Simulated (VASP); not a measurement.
OSZICAR of a VASP run on SnSe (relaxed from the zinc blende structure, space group F-43m):

**OSZICAR**
```
       N       E                     dE             d eps       ncg     rms          rms(c)
DAV:   1     0.138934780465E+03    0.13893E+03   -0.10045E+04  1592   0.188E+03
DAV:   2     0.612556572434E+01   -0.13281E+03   -0.13064E+03  1676   0.406E+02
DAV:   3    -0.547720022962E+01   -0.11603E+02   -0.11493E+02  2036   0.106E+02
DAV:   4    -0.573893489862E+01   -0.26173E+00   -0.26016E+00  1756   0.178E+01
DAV:   5    -0.574698049895E+01   -0.80456E-02   -0.80439E-02  2302   0.299E+00    0.102E+01
DAV:   6    -0.563169956748E+01    0.11528E+00   -0.15553E-01  2388   0.423E+00    0.617E+00
DAV:   7    -0.560503025239E+01    0.26669E-01   -0.90259E-02  2118   0.258E+00    0.580E-01
DAV:   8    -0.560291598014E+01    0.21143E-02   -0.13110E-02  2206   0.123E+00    0.220E-01
DAV:   9    -0.560293033967E+01   -0.14360E-04   -0.73956E-04  1718   0.213E-01    0.380E-02
DAV:  10    -0.560292149353E+01    0.88461E-05   -0.57087E-05  2408   0.106E-01    0.213E-02
DAV:  11    -0.560291978672E+01    0.17068E-05   -0.86605E-06  1706   0.262E-02    0.812E-03
DAV:  12    -0.560292010003E+01   -0.31331E-06   -0.33032E-07   856   0.858E-03
   1 F= 0.66910874E+01 E0= 0.66917313E+01  d E =0.669109E+01
```

Problem. Which electronic solver shows in the log?

Solution. It is blocked Davidson (ALGO = Normal, or the opening steps of other solvers). The INCAR had ALGO = Normal.

Problem. Can the final energy be trusted as converged?

Solution. Self-consistency was reached. It stopped with EDIFF = 1E-6, NELM = 100, NSW = 40 and EDIFFG = -0.02 after 1 ionic step (PBEsol GGA, plane waves, VASP's PBE PAW potentials (set 64)).

The structure was generated: SnSe was put into the zinc blende type (F-43m), which need not be its known phase. This run relaxes it under an external pressure of 45 GPa (PSTRESS = 450), so F and E0 in the last line include the pV term and are enthalpies, unlike the energies in the DAV lines.
